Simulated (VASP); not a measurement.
# RbGe in VASP: single point with PBE

Aim: the single point of RbGe with PBE.

All numbers are computed with VASP 6.6.1; they aren't measurements. Logs are shortened: lines on timing, memory, paths and dates and some standing lists are left out, and cuts for length are marked.

## (1) The cell of the first run

The typed cell holds 4 atoms: a = 4.826 Å, b = 4.826 Å, c = 9.081 Å, α = 121.74°, β = 121.74°, γ = 89.96°.

## (2) Single point, PBE

INCAR

```
ALGO = Normal
EDIFF = 1E-6
ENCUT = 500
GGA = PE
GGA_COMPAT = False
ISIF = 2
ISMEAR = 0
LASPH = True
LCHARG = False
LREAL = False
LWAVE = False
NBANDS = 31
NELM = 120
PREC = Accurate
SIGMA = 0.1
```

KPOINTS

```
k-points
0
Gamma
  4 4 4
```

POSCAR

```
RbGe
1.0
    3.1581988172     -3.4114962943     -1.2958204138
    3.1581988172      3.4114962943     -1.2958204138
   -3.9450242060      0.0000000000      8.1797514729
Rb Ge
2 2
Direct
    0.0000000000      0.5000000000      0.0000000000
    0.5000000000      0.0000000000      0.5000000000
    0.7500729624      0.2499270376      0.2500000000
    0.2499270376      0.7500729624      0.7500000000
```

Potentials or basis: VASP PAW PBE potentials, release 64 (Rb_sv, Ge_d).

On the command line:

```
$ cat potpaw_PBE.64/Rb_sv/POTCAR potpaw_PBE.64/Ge_d/POTCAR > POTCAR
$ mpirun -np 1 vasp_std > vasp.out
```

OUTCAR:

```text
EDIFF = 1E-6
   ENCUT = 500
   GGA = PE
   ISIF = 2
   ISMEAR = 0
   LASPH = True
   LREAL = False
   NELM = 120
   PREC = Accurate

 ion  position               nearest neighbor table
   1  0.000  0.500  0.000-   2 3.04   2 3.04   4 3.72   3 3.72   4 3.73   3 3.73   4 3.73   3 3.73
                             4 3.75   3 3.75   2 5.68   2 5.68   2 5.68   2 5.68   2 5.72   2 5.72
   2  0.500  0.000  0.500-   1 3.04   1 3.04   4 3.72   3 3.72   3 3.73   4 3.73   4 3.73   3 3.73
                             3 3.75   4 3.75   1 5.68   1 5.68   1 5.68   1 5.68   1 5.72   1 5.72
   3  0.750  0.250  0.250-   1 3.72   2 3.72   2 3.73   1 3.73   2 3.73   1 3.73   2 3.75   1 3.75

   4  0.250  0.750  0.750-   1 3.72   2 3.72   1 3.73   2 3.73   2 3.73   1 3.73   1 3.75   2 3.75

  Warning from LATTYP: Got some problem with cell dimensions!
  Tried to take original basis but could not verify dimensions!
  LATTYP: Found a base centered monoclinic cell.
 ALAT       =     6.8274066273
 B/A-ratio  =     0.9993534824
 C/A-ratio  =     0.8891300528
 COS(beta)  =    -0.0119714432

  Lattice vectors:

 A1 = (  -3.1581988172,   3.4114962943,   1.2958204138)
 A2 = (  -3.1581988172,  -3.4114962943,   1.2958204138)
 A3 = (   2.3713734284,   0.0000000000,   5.5881106453)

Analysis of symmetry for initial positions (statically):
=====================================================================
 Subroutine PRICEL returns:
 Original cell was already a primitive cell.

 Routine SETGRP: Setting up the symmetry group for a
 base centered monoclinic supercell.

 Subroutine GETGRP returns: Found  4 space group operations
 (whereof  2 operations were pure point group operations)
 out of a pool of  4 trial point group operations.

The static configuration has the point symmetry S_2 .
 The point group associated with its full space group is C_2h.

Analysis of symmetry for dynamics (positions and initial velocities):
=====================================================================
 Subroutine PRICEL returns:
 Original cell was already a primitive cell.

 Routine SETGRP: Setting up the symmetry group for a
 base centered monoclinic supercell.

 Subroutine GETGRP returns: Found  4 space group operations
 (whereof  2 operations were pure point group operations)
 out of a pool of  4 trial point group operations.

The dynamic configuration has the point symmetry S_2 .
 The point group associated with its full space group is C_2h.

 Subroutine INISYM returns: Found  4 space group operations
 (whereof  2 operations are pure point group operations),
 and found     1 'primitive' translations

----------------------------------------------------------------------------------------

                                     Primitive cell

  volume of cell :     141.3809

  direct lattice vectors                    reciprocal lattice vectors
     3.158198817 -3.411496294 -1.295820414     0.197376027 -0.146563255  0.095192770
     3.158198817  3.411496294 -1.295820414     0.197376027  0.146563255  0.095192770
    -3.945024206  0.000000000  8.179751473     0.062535857  0.000000000  0.152413612

  length of vectors
     4.826145178  4.826145178  9.081384814     0.263628047  0.263628047  0.164744173

  position of ions in fractional coordinates (direct lattice)
     0.000000000  0.500000000  0.000000000
     0.500000000  0.000000000  0.500000000
     0.750072962  0.249927038  0.250000000
     0.249927038  0.750072962  0.750000000

  ion indices of the primitive-cell ions
   primitive index   ion index
                 1           1
                 2           2
                 3           3
                 4           4

----------------------------------------------------------------------------------------

 KPOINTS: k-points

Automatic generation of k-mesh.
 Grid dimensions read from file:
 generate k-points for:    4    4    4

 Generating k-lattice:

  Cartesian coordinates                     Fractional coordinates (reciprocal lattice)
     0.049344007 -0.036640814  0.023798193     0.250000000  0.000000000  0.000000000
     0.049344007  0.036640814  0.023798193     0.000000000  0.250000000  0.000000000
     0.015633964  0.000000000  0.038103403     0.000000000  0.000000000  0.250000000

  Length of vectors
     0.065907012  0.065907012  0.041186043

  Shift w.r.t. Gamma in fractional coordinates (k-lattice)
     0.000000000  0.000000000  0.000000000

 Subroutine IBZKPT returns following result:
 ===========================================

 Found     24 irreducible k-points:

 Following reciprocal coordinates:
            Coordinates               Weight
  0.000000  0.000000  0.000000      1.000000
  0.250000  0.000000  0.000000      4.000000
  0.500000  0.000000  0.000000      2.000000
  0.250000  0.250000  0.000000      2.000000
  0.500000  0.250000 -0.000000      4.000000
 -0.250000  0.250000  0.000000      2.000000
[... 16 lines left out ...]
 -0.250000  0.250000  0.500000      2.000000
  0.500000  0.500000  0.500000      1.000000
   k-points           NKPTS =     24   k-points in BZ     NKDIM =     24   number of bands    NBANDS=     31
   number of dos      NEDOS =    301   number of ions     NIONS =      4
   total plane-waves  NPLWV =  90720
   dimension x,y,z NGX =    36 NGY =   36 NGZ =   70
   dimension x,y,z NGXF=    72 NGYF=   72 NGZF=  140
   ions per type =               2   2
   NGX,Y,Z   is equivalent  to a cutoff of  12.40, 12.40, 12.81 a.u.
   NGXF,Y,Z  is equivalent  to a cutoff of  24.80, 24.80, 25.63 a.u.
 SYSTEM =  unknown system
   PREC   = accura    normal or accurate (medium, high low for compatibility)
   ISTART =      0    job   : 0-new  1-cont  2-samecut
   ICHARG =      2    charge: 1-file 2-atom 10-const
   ISPIN  =      1    spin polarized calculation?
   LNONCOLLINEAR =      F non collinear calculations
   LSORBIT =      F    spin-orbit coupling
   LASPH  =      T    aspherical Exc in radial PAW
   ENCUT  =  500.0 eV  36.75 Ry    6.06 a.u.   8.80  8.80 16.56*2*pi/ulx,y,z
   NELM   =    120;   NELMIN=  2; NELMDL= -5     # of ELM steps
   EDIFF  = 0.1E-05   stopping-criterion for ELM
   LREAL  =      F    real-space projection
   EDIFFG = 0.1E-04   stopping-criterion for IOM
   NSW    =      0    number of steps for IOM
   IBRION =     -1    ionic relax: 0-MD 1-quasi-New 2-CG
   NFREE  =      0    steps in history (QN), initial steepest desc. (CG)
   ISIF   =      2    stress and relaxation
   ISYM   =      2    0-nonsym 1-usesym 2-fastsym
   POTIM  = 0.5000    time-step for ionic-motion
   TEBEG  =    0.0;   TEEND  =   0.0 temperature during run
   PSTRESS=    0.0 pullay stress
   NELECT =      46.0000    total number of electrons
   NUPDOWN=      -1.0000    fix difference up-down
   EMIN   =  10.00;   EMAX   =-10.00  energy-range for DOS
   EFERMI =   0.00;   METHOD = LEGACY
   ISMEAR =     0;   SIGMA  =   0.10  broadening in eV -4-tet -1-fermi 0-gaus
   EFERMI_NEDOS =   21; number of points for ismear=-14 and -15
   IALGO  =     38    algorithm
   IMIX   =      4    mixing-type and parameters
     AMIX     =   0.40;   BMIX     =  1.00
     AMIX_MAG =   1.60;   BMIX_MAG =  1.00
  volume/ion in A,a.u.               =      35.35       238.52
  Fermi-wavevector in a.u.,A,eV,Ry     =   1.125980  2.127793 17.249879  1.267830
  Thomas-Fermi vector in A             =   2.262659
   LORBIT       =      0    0 simple, 1 ext, 2 COOP (PROOUT), +10 PAW based schemes
   GGA     = PE    functional components
   LHFCALC =     F    Hartree Fock is set to
   AEXX    =    0.0000 exact exchange contribution
   IVDW    =     0    specifies the selected vdW correction
   LEPSILON=     F    determine dielectric tensor
   LRPA    =     F    only Hartree local field effects (RPA)
 non-spin polarized calculation
 Gauss-broadening in eV      SIGMA  =   0.10
  energy-cutoff  :      500.00
  volume of cell :      141.38
 maximum number of plane-waves:      3612
   NGX = 17   NGY = 17   NGZ = 33

 number of electron      45.9999979 magnetization

 Free energy of the ion-electron system (eV)
  ---------------------------------------------------
  ext. energy  EPLUGINS =         0.00000000
  ---------------------------------------------------
  free energy    TOTEN  =        -9.22808882 eV

  energy without entropy =       -9.20662281  energy(sigma->0) =       -9.21735582

 E-fermi :   1.7124     XC(G=0):  -8.2851

 val. band max:        1.6976604622   @ k =   0.5000   0.5000   0.0000
 cond. band min:       1.7229351458   @ k =   0.2500   0.0000   0.5000
 fundamental gap:      0.0252746836
 Fermi energy:         1.7124407641

 k-point     1 :       0.0000    0.0000    0.0000
  band No.  band energies     occupation
      1     -26.2159      2.00000
      2     -25.7752      2.00000
      3     -22.4689      2.00000
      4     -22.4426      2.00000
      5     -22.4425      2.00000
      6     -22.4417      2.00000
[... 23 lines left out ...]
     30       6.9729      0.00000
     31       7.3901      0.00000

 k-point     2 :       0.2500    0.0000    0.0000
  band No.  band energies     occupation
      1     -26.1537      2.00000
      2     -25.8428      2.00000
      3     -22.4578      2.00000
      4     -22.4414      2.00000
      5     -22.4396      2.00000
      6     -22.4388      2.00000
[... 23 lines left out ...]
     30       6.3431      0.00000
     31       6.5779      0.00000

 k-point     3 :       0.5000    0.0000    0.0000
  band No.  band energies     occupation
      1     -26.0009      2.00000
      2     -26.0009      2.00000
      3     -22.4405      2.00000
      4     -22.4405      2.00000
      5     -22.4352      2.00000
      6     -22.4352      2.00000
[... 23 lines left out ...]
     30       6.9201      0.00000
     31       7.5261      0.00000

 k-point     4 :       0.2500    0.2500    0.0000
  band No.  band energies     occupation
      1     -26.0010      2.00000
      2     -26.0010      2.00000
      3     -22.4404      2.00000
      4     -22.4404      2.00000
      5     -22.4352      2.00000
      6     -22.4352      2.00000
[... 635 lines left out ...]
     30       7.0537      0.00000
     31       7.3869      0.00000

 k-point    23 :      -0.2500    0.2500    0.5000
  band No.  band energies     occupation
      1     -26.0010      2.00000
      2     -26.0010      2.00000
      3     -22.4404      2.00000
      4     -22.4404      2.00000
      5     -22.4352      2.00000
      6     -22.4352      2.00000
[... 23 lines left out ...]
     30       6.8360      0.00000
     31       7.0517      0.00000

 k-point    24 :       0.5000    0.5000    0.5000
  band No.  band energies     occupation
      1     -25.9984      2.00000
      2     -25.9984      2.00000
      3     -22.4404      2.00000
      4     -22.4404      2.00000
      5     -22.4349      2.00000
      6     -22.4349      2.00000
[... 23 lines left out ...]
     30       8.0722      0.00000
     31       8.0722      0.00000

------------------------ aborting loop because EDIFF is reached ----------------------------------------

  FORCE on cell =-STRESS in cart. coord.  units (eV):
  Direction    XX          YY          ZZ          XY          YZ          ZX
  --------------------------------------------------------------------------------------
  -------------------------------------------------------------------------------------
  Total       -0.0210327      0.0477413      0.0912051      0.0000000      0.0000000     -0.0503970
  in kB       -0.2383499      0.5410209      1.0335678      0.0000000      0.0000000     -0.5711165
  external PRESSURE =       0.4454129 kB  Pullay stress =       0.0000000 kB

 VOLUME and BASIS-vectors are now :
 -----------------------------------------------------------------------------
  energy-cutoff  :      500.00
  volume of cell :      141.38
      direct lattice vectors                 reciprocal lattice vectors
     3.158198817 -3.411496294 -1.295820414     0.197376027 -0.146563255  0.095192770
     3.158198817  3.411496294 -1.295820414     0.197376027  0.146563255  0.095192770
    -3.945024206  0.000000000  8.179751473     0.062535857  0.000000000  0.152413612

 POSITION                                       TOTAL-FORCE (eV/Angst)
 -----------------------------------------------------------------------------------
      1.57910      1.70575     -0.64791        -0.000000      0.000000      0.000000
     -0.39341     -1.70575      3.44197        -0.000000      0.000000      0.000000
      2.17194     -1.70625      0.74912        -0.000000      0.001519     -0.000000
      0.19943      1.70625      4.83899         0.000000     -0.001519      0.000000
 -----------------------------------------------------------------------------------
    total drift:                                0.000000      0.000000     -0.000000

  FREE ENERGIE OF THE ION-ELECTRON SYSTEM (eV)
  ---------------------------------------------------
  free  energy   TOTEN  =        -9.2280888230 eV

  energy  without entropy=       -9.2066228108  energy(sigma->0) =       -9.21735582
```

Run time: 56 s. Hardware: 1 thread of AMD EPYC 9R45 (Zen 5), shared host; peak memory 0.29 GiB.

What came out:

```
Free energy            : -9.2281 eV
Pressure               : 0.0 GPa
Band gap on the k mesh : zero (bands 23 and 24 overlap by 1.23 eV)
```
